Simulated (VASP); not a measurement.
Data:

```xyz
3
Lattice="1.8359 -3.1800 0.0000 1.8359 3.1800 0.0000 0.0000 0.0000 6.2186" Properties=species:S:1:pos:R:3 pbc="T T T"
Sn     0.0000     0.0000     0.0000
S      1.8359     1.0600     1.4614
S      1.6359    -1.0600     4.7572
```

Method: r2SCAN meta-GGA, VASP's PBE PAW potentials (set 64) (plane waves; VASP 6.6.1). Run with 480 eV cut-off, 6×6×4 Γ-centred mesh, Gaussian smearing of 0.050 eV, potentials Sn_d S.

Q: Give the force on each atom (eV/Å).

A: 
| atom | Fx | Fy | Fz |
|---|---|---|---|
| Sn1 | -0.665 | 0.217 | 0.259 |
| S2 | -0.160 | -0.043 | 0.014 |
| S3 | 0.825 | -0.174 | -0.274 |

Q: Give the stress tensor in GPa (positive for a compressed cell).

A: 
```
 0.67  -0.12  -2.93
-0.12   0.42   0.44
-2.93   0.44   1.07
```
The pressure is its mean diagonal, 0.72 GPa.

The compound is SnS2 in the 1T layered structure. This cell was strained or had an atom moved on purpose.
